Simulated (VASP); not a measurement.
# CdBr2 (fluorite type (invented)) (I4/mmm) in VASP: single point with PBE

Aim: the single point of CdBr2 (fluorite type (invented)) with PBE.

Program: VASP 6.6.1. These are calculated values, not measurements. Logs are shortened: lines on timing, memory, paths and dates and some standing lists are left out, and cuts for length are marked.

## 1. The cell of the first run

It takes space group I4/mmm (No. 139, tetragonal). Conventional cell: a = 4.957 Å, b = 4.957 Å, c = 6.975 Å, α = 90.00°, β = 90.00°, γ = 90.00°. Within 4.0 Å of Cd (site symmetry 4/mmm) lie 8 Br at 3.03 Å. Br (site symmetry -4m2) has 4 Cd at 3.03 Å and 6 Br at 3.49 to 3.51 Å within 4.0 Å.

## 2. Single point, PBE (strain zz of -0.005)

The input, INCAR:

```
PREC     = Accurate       # precision mode
ENCUT    = 520            # plane-wave cutoff, eV
EDIFF    = 1E-6           # SCF threshold, eV
ISMEAR   = 0              # smearing method
SIGMA    = 0.01           # smearing width, eV
LREAL    = F              # projectors in reciprocal space
LASPH    = T              # aspherical terms in the spheres
NELM     = 100            # most SCF steps
ALGO     = Normal         # electronic algorithm
ISIF     = 2              # what is computed and relaxed
LWAVE    = F              # write WAVECAR
LCHARG   = F              # write CHGCAR
GGA      = PE             # functional
NBANDS   = 20             # bands
```

The input, KPOINTS:

```
regular mesh
0
Gamma
  8 8 8
```

The input, POSCAR:

```
CdBr2
1.0
    0.0000000000      3.5050034035      3.4874783864
    3.5050034035      0.0000000000      3.4874783864
    3.5050034035      3.5050034035      0.0000000000
Cd Br
1 2
Direct
    0.0000000000      0.0000000000      0.0000000000
    0.2500000000      0.2500000000      0.2500000000
    0.7500000000      0.7500000000      0.7500000000
```

Potentials or basis: VASP PAW PBE potentials, release 64 (Cd, Br).

Run with:

```bash
$ cat potpaw_PBE.64/Cd/POTCAR potpaw_PBE.64/Br/POTCAR > POTCAR
$ mpirun -np 1 vasp_std > vasp.out
```

OUTCAR:

```text
PREC = Accurate
   ENCUT = 520
   EDIFF = 1E-6
   ISMEAR = 0
   LREAL = F
   LASPH = T
   NELM = 100
   ISIF = 2
   GGA = PE

 ion  position               nearest neighbor table
   1  0.000  0.000  0.000-   3 3.03   3 3.03   3 3.03   2 3.03   3 3.03   2 3.03   2 3.03   2 3.03

   2  0.250  0.250  0.250-   1 3.03   1 3.03   1 3.03   1 3.03
   3  0.750  0.750  0.750-   1 3.03   1 3.03   1 3.03   1 3.03

  LATTYP: Found a body centered tetragonal cell.
 ALAT       =     4.9568233494
 C/A-ratio  =     1.4071424945

  Lattice vectors:

 A1 = (   0.0000000000,  -3.5050034035,  -3.4874783864)
 A2 = (   0.0000000000,   3.5050034035,  -3.4874783864)
 A3 = (   3.5050034035,   0.0000000000,   3.4874783864)

Analysis of symmetry for initial positions (statically):
=====================================================================
 Subroutine PRICEL returns:
 Original cell was already a primitive cell.

 Routine SETGRP: Setting up the symmetry group for a
 body centered tetragonal supercell.

 Subroutine GETGRP returns: Found 16 space group operations
 (whereof 16 operations were pure point group operations)
 out of a pool of 16 trial point group operations.

The static configuration has the point symmetry D_4h.

Analysis of symmetry for dynamics (positions and initial velocities):
=====================================================================
 Subroutine PRICEL returns:
 Original cell was already a primitive cell.

 Routine SETGRP: Setting up the symmetry group for a
 body centered tetragonal supercell.

 Subroutine GETGRP returns: Found 16 space group operations
 (whereof 16 operations were pure point group operations)
 out of a pool of 16 trial point group operations.

The dynamic configuration has the point symmetry D_4h.

 Subroutine INISYM returns: Found 16 space group operations
 (whereof 16 operations are pure point group operations),
 and found     1 'primitive' translations

----------------------------------------------------------------------------------------

                                     Primitive cell

  volume of cell :      85.6877

  direct lattice vectors                    reciprocal lattice vectors
     0.000000000  3.505003403  3.487478386    -0.142653214  0.142653214  0.143370064
     3.505003403  0.000000000  3.487478386     0.142653214 -0.142653214  0.143370064
     3.505003403  3.505003403  0.000000000     0.142653214  0.142653214 -0.143370064

  length of vectors
     4.944446820  4.944446820  4.956823349     0.247497180  0.247497180  0.247497180

  position of ions in fractional coordinates (direct lattice)
     0.000000000  0.000000000  0.000000000
     0.250000000  0.250000000  0.250000000
     0.750000000  0.750000000  0.750000000

  ion indices of the primitive-cell ions
   primitive index   ion index
                 1           1
                 2           2
                 3           3

----------------------------------------------------------------------------------------

 KPOINTS: regular mesh

Automatic generation of k-mesh.
 Grid dimensions read from file:
 generate k-points for:    8    8    8

 Generating k-lattice:

  Cartesian coordinates                     Fractional coordinates (reciprocal lattice)
    -0.017831652  0.017831652  0.017921258     0.125000000  0.000000000  0.000000000
     0.017831652 -0.017831652  0.017921258     0.000000000  0.125000000  0.000000000
     0.017831652  0.017831652 -0.017921258     0.000000000  0.000000000  0.125000000

  Length of vectors
     0.030937148  0.030937148  0.030937148

  Shift w.r.t. Gamma in fractional coordinates (k-lattice)
     0.000000000  0.000000000  0.000000000

 Subroutine IBZKPT returns following result:
 ===========================================

 Found     59 irreducible k-points:

 Following reciprocal coordinates:
            Coordinates               Weight
  0.000000  0.000000  0.000000      1.000000
  0.125000  0.000000  0.000000      8.000000
  0.250000  0.000000  0.000000      8.000000
  0.375000  0.000000  0.000000      8.000000
  0.500000  0.000000  0.000000      4.000000
  0.125000  0.125000  0.000000      2.000000
[... 16 lines left out ...]
  0.250000  0.000000  0.125000     16.000000
  0.375000  0.000000  0.125000     16.000000
 [... further k-points ...]
   k-points           NKPTS =     59   k-points in BZ     NKDIM =     59   number of bands    NBANDS=     20
   number of dos      NEDOS =    301   number of ions     NIONS =      3
   total plane-waves  NPLWV =  64000
   dimension x,y,z NGX =    40 NGY =   40 NGZ =   40
   dimension x,y,z NGXF=    80 NGYF=   80 NGZF=   80
   ions per type =               1   2
   NGX,Y,Z   is equivalent  to a cutoff of  13.45, 13.45, 13.42 a.u.
   NGXF,Y,Z  is equivalent  to a cutoff of  26.90, 26.90, 26.83 a.u.
 SYSTEM =  unknown system
   PREC   = accura    normal or accurate (medium, high low for compatibility)
   ISTART =      0    job   : 0-new  1-cont  2-samecut
   ICHARG =      2    charge: 1-file 2-atom 10-const
   ISPIN  =      1    spin polarized calculation?
   LNONCOLLINEAR =      F non collinear calculations
   LSORBIT =      F    spin-orbit coupling
   LASPH  =      T    aspherical Exc in radial PAW
   ENCUT  =  520.0 eV  38.22 Ry    6.18 a.u.   9.19  9.19  9.22*2*pi/ulx,y,z
   NELM   =    100;   NELMIN=  2; NELMDL= -5     # of ELM steps
   EDIFF  = 0.1E-05   stopping-criterion for ELM
   LREAL  =      F    real-space projection
   EDIFFG = 0.1E-04   stopping-criterion for IOM
   NSW    =      0    number of steps for IOM
   IBRION =     -1    ionic relax: 0-MD 1-quasi-New 2-CG
   NFREE  =      0    steps in history (QN), initial steepest desc. (CG)
   ISIF   =      2    stress and relaxation
   ISYM   =      2    0-nonsym 1-usesym 2-fastsym
   POTIM  = 0.5000    time-step for ionic-motion
   TEBEG  =    0.0;   TEEND  =   0.0 temperature during run
   PSTRESS=    0.0 pullay stress
   NELECT =      26.0000    total number of electrons
   NUPDOWN=      -1.0000    fix difference up-down
   EMIN   =  10.00;   EMAX   =-10.00  energy-range for DOS
   EFERMI =   0.00;   METHOD = LEGACY
   ISMEAR =     0;   SIGMA  =   0.01  broadening in eV -4-tet -1-fermi 0-gaus
   EFERMI_NEDOS =   21; number of points for ismear=-14 and -15
   IALGO  =     38    algorithm
   IMIX   =      4    mixing-type and parameters
     AMIX     =   0.40;   BMIX     =  1.00
     AMIX_MAG =   1.60;   BMIX_MAG =  1.00
  volume/ion in A,a.u.               =      28.56       192.75
  Fermi-wavevector in a.u.,A,eV,Ry     =   1.100086  2.078860 16.465612  1.210188
  Thomas-Fermi vector in A             =   2.236491
   LORBIT       =      0    0 simple, 1 ext, 2 COOP (PROOUT), +10 PAW based schemes
   GGA     = PE    functional components
   LHFCALC =     F    Hartree Fock is set to
   AEXX    =    0.0000 exact exchange contribution
   IVDW    =     0    specifies the selected vdW correction
   LEPSILON=     F    determine dielectric tensor
   LRPA    =     F    only Hartree local field effects (RPA)
 non-spin polarized calculation
 Gauss-broadening in eV      SIGMA  =   0.01
  energy-cutoff  :      520.00
  volume of cell :       85.69
 maximum number of plane-waves:      2322
 NGX is ok and might be reduce to    40
   NGX = 19   NGY = 19   NGZ = 19

 number of electron      26.0000001 magnetization

 Free energy of the ion-electron system (eV)
  ---------------------------------------------------
  ext. energy  EPLUGINS =         0.00000000
  ---------------------------------------------------
  free energy    TOTEN  =        -5.77060789 eV

  energy without entropy =       -5.77060789  energy(sigma->0) =       -5.77060789

 E-fermi :   0.8237     XC(G=0):  -8.8238

 val. band max:        0.7179004561   @ k =   0.5000   0.5000   0.0000
 cond. band min:       0.9352320669   @ k =   0.0000   0.0000   0.0000
 fundamental gap:      0.2173316108
 Fermi energy:         0.8237101620

 k-point     1 :       0.0000    0.0000    0.0000
  band No.  band energies     occupation
      1     -13.6976      2.00000
      2     -12.4190      2.00000
      3      -7.1185      2.00000
      4      -7.1185      2.00000
      5      -7.1182      2.00000
      6      -6.9316      2.00000
[... 12 lines left out ...]
     19       8.8600      0.00000
     20       9.1670      0.00000

 k-point     2 :       0.1250    0.0000    0.0000
  band No.  band energies     occupation
      1     -13.6471      2.00000
      2     -12.4733      2.00000
      3      -7.1092      2.00000
      4      -7.1089      2.00000
      5      -7.0704      2.00000
      6      -6.9325      2.00000
[... 12 lines left out ...]
     19       9.1050      0.00000
     20       9.7340      0.00000

 k-point     3 :       0.2500    0.0000    0.0000
  band No.  band energies     occupation
      1     -13.5055      2.00000
      2     -12.6201      2.00000
      3      -7.0884      2.00000
      4      -7.0880      2.00000
      5      -6.9651      2.00000
      6      -6.9325      2.00000
[... 12 lines left out ...]
     19       9.7549      0.00000
     20      10.8164      0.00000

 k-point     4 :       0.3750    0.0000    0.0000
  band No.  band energies     occupation
      1     -13.3001      2.00000
      2     -12.8255      2.00000
      3      -7.0711      2.00000
      4      -7.0705      2.00000
      5      -6.9284      2.00000
      6      -6.9275      2.00000
[... 12 lines left out ...]
     19      10.3868      0.00000
     20      10.4226      0.00000

 k-point     5 :       0.5000    0.0000    0.0000
  band No.  band energies     occupation
      1     -13.0909      2.00000
      2     -13.0332      2.00000
      3      -7.0653      2.00000
      4      -7.0646      2.00000
      5      -6.9252      2.00000
      6      -6.9241      2.00000
[... 12 lines left out ...]
     19      10.4204      0.00000
     20      10.4271      0.00000
[... 353 lines left out ...]
      6      -6.9121      2.00000
[... 12 lines left out ...]
     19       9.9055      0.00000
     20      10.4822      0.00000

 k-point    22 :       0.1250    0.0000    0.1250
  band No.  band energies     occupation
      1     -13.6322      2.00000
      2     -12.4875      2.00000
      3      -7.1022      2.00000
      4      -7.1022      2.00000
      5      -7.0616      2.00000
      6      -6.9371      2.00000
[... 12 lines left out ...]
     19       9.3175      0.00000
     20       9.8924      0.00000

 k-point    23 :       0.2500    0.0000    0.1250
  band No.  band energies     occupation
      1     -13.5256      2.00000
      2     -12.5945      2.00000
      3      -7.0823      2.00000
      4      -7.0819      2.00000
      5      -6.9806      2.00000
      6      -6.9417      2.00000
[... 12 lines left out ...]
     19       9.8146      0.00000
     20      10.8410      0.00000

 k-point    24 :       0.3750    0.0000    0.1250
  band No.  band energies     occupation
      1     -13.3495      2.00000
      2     -12.7672      2.00000
      3      -7.0626      2.00000
      4      -7.0584      2.00000
      5      -6.9398      2.00000
      6      -6.9237      2.00000
[... 12 lines left out ...]
     19      10.0270      0.00000
     20      11.3746      0.00000

 [... further k-points ...]
[... 5 lines left out ...]
  --------------------------------------------------------------------------------------
  -------------------------------------------------------------------------------------
  Total        0.1008045      0.1008045      0.3244985      0.0000000     -0.0000000      0.0000000
  in kB        1.8848294      1.8848294      6.0674321      0.0000000     -0.0000000      0.0000000
  external PRESSURE =       3.2790303 kB  Pullay stress =       0.0000000 kB

 VOLUME and BASIS-vectors are now :
 -----------------------------------------------------------------------------
  energy-cutoff  :      520.00
  volume of cell :       85.69
      direct lattice vectors                 reciprocal lattice vectors
     0.000000000  3.505003403  3.487478386    -0.142653214  0.142653214  0.143370064
     3.505003403  0.000000000  3.487478386     0.142653214 -0.142653214  0.143370064
     3.505003403  3.505003403  0.000000000     0.142653214  0.142653214 -0.143370064

 POSITION                                       TOTAL-FORCE (eV/Angst)
 -----------------------------------------------------------------------------------
      0.00000      0.00000      0.00000         0.000000      0.000000      0.000000
      1.75250      1.75250      1.74374        -0.000000     -0.000000     -0.000000
      5.25751      5.25751      5.23122         0.000000      0.000000      0.000000
 -----------------------------------------------------------------------------------
    total drift:                               -0.000000      0.000000      0.000000

  FREE ENERGIE OF THE ION-ELECTRON SYSTEM (eV)
  ---------------------------------------------------
  free  energy   TOTEN  =        -5.7706078950 eV

  energy  without entropy=       -5.7706078950  energy(sigma->0) =       -5.77060789
```

Run time: 2.6 min. Hardware: 1 thread of Intel Xeon Platinum 8488C (Sapphire Rapids), shared host; peak memory 0.29 GiB.

Results:

| Property | Result |
| --- | --- |
| Free energy | -5.7706 eV |
| Pressure | 0.3 GPa |
| Band gap on the k mesh | 0.22 eV, indirect (least direct gap 1.08 eV) |

Levels at points of the mesh, in eV from the valence-band top:
```
           k point  band 9  band 10  band 11  band 12  band 13  band 14  band 15  band 16  band 17  band 18
(0.00, 0.00, 0.00)   -2.09    -2.09    -0.92    -0.92    -0.87     0.22     4.74     4.74     4.74     8.10
(0.50, 0.00, 0.00)   -2.31    -2.15    -2.14    -1.53    -1.52     2.86     6.77     6.79     6.87     9.28
(0.50, 0.50, 0.00)   -3.35    -3.35    -0.20    -0.20     0.00     1.82     5.10     7.91     8.37     8.37
(0.50, 0.00, 0.50)   -3.36    -3.33    -0.21    -0.16    -0.04     1.85     5.12     7.89     8.34     8.38
```

Caveat: the cell differs from its parent crystal (strain zz of -0.005).
